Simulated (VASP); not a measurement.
All values below come from PBEsol GGA, VASP's PBE PAW potentials (set 64) (plane waves; VASP 6.6.1).

A VASP calculation is set up with these files.

INCAR:
```
SYSTEM = PbI2
PREC = Accurate; ENCUT = 525; LREAL = .False.
LASPH = .True.
EDIFF = 1E-6; NELM = 100; ALGO = Normal
LMAXMIX = 4
ISMEAR = -1; SIGMA = 0.05
GGA = PS
ISIF = 2
LWAVE = .False.; LCHARG = .False.
```

**KPOINTS**
```
Automatic mesh
0
Gamma
8 8 5
0 0 0
```

### POSCAR
```
PbI2
1
    4.7266230000     0.0000000000     0.0000000000
   -2.3633120000     4.0933760000     0.0000000000
    0.0000000000     0.0000000000     7.4362790000
Pb I
1 2
Direct
  0.0000000000   0.0000000000   0.0000000000
  0.6666670000   0.3333330000   0.7409500000
  0.3333330000   0.6666670000   0.2590500000
```

POTCAR, in this order: Pb_d I (PBE.64 set). Program: vasp_std.

**Question.** What will the output report for the number of irreducible k-points (NKPTS), largest plane-wave count, number of space-group operations, FFT grid (NGX, NGY, NGZ)?

**Answer.** 
```yaml
number of irreducible k-points (NKPTS): 40
largest_plane_wave_count: 3981
number_of_space_group_operations: 12
FFT grid (NGX, NGY, NGZ): 36 × 36 × 56
```

The structure comes from a computed database's PbI2 entry; how it stands against other phases isn't given here. The cell was not relaxed at this level. The run is one of a series of settings (ENCUT = 525 against the base run), some of them coarse on purpose.
